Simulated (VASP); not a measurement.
Data:

```xyz
3
Lattice="0.0000 2.6377 2.6377 2.6377 0.0000 2.6377 2.6377 2.6377 0.0000" Properties=species:S:1:pos:R:3 pbc="T T T"
Co     0.0000     0.0000     0.0000
Si     1.3188     1.3188     1.3188
Si     3.9565     3.9565     3.9565
```

Level of theory: LDA (Ceperley-Alder, Perdew-Zunger), VASP's LDA PAW potentials (set 64) (plane waves; VASP). Run with 480 eV cut-off, 14×14×14 Γ-centred mesh, first-order Methfessel-Paxton smearing of 0.10 eV, potentials Co Si.

Stress in GPa, positive for a compressed cell; the cube axes lie along x, y and z, and the ions stay on their sites.

| strain | σxx | σyy | σzz |
|---|---|---|---|
| none | 0.03 | 0.03 | 0.03 |
| εzz = +0.5 % | -0.82 | -0.82 | -1.33 |
| εzz = -0.5 % | 0.88 | 0.88 | 1.42 |
| εzz = +1.0 % | -1.63 | -1.63 | -2.63 |
| εzz = -1.0 % | 1.76 | 1.76 | 2.89 |
| εzz = +1.5 % | -2.41 | -2.41 | -3.89 |
| εzz = +2.0 % | -3.16 | -3.16 | -5.12 |

**Question.** Fit C11 and C12 to these rows, and predict the stress for εzz = +2.5 %.

**Answer.** Least squares on Δσ_i = −C11 ε_i − C12 (ε_j + ε_k) over all components shown gives C11 = 264 GPa and C12 = 163 GPa, and so σxx, σyy, σzz = -4.05, -4.05, -6.56 GPa. The run gave -3.88, -3.88, -6.33 GPa; the difference holds the non-linear terms and numerical noise.

Left out are shears, moved atoms, failed runs and, from the fit, strains over 2.5 %.

The compound is CoSi2 in the fluorite structure. The run is not spin-polarised, so no magnetic state was tried. The electron count is odd and the run is not spin-polarised, which forces a metal.
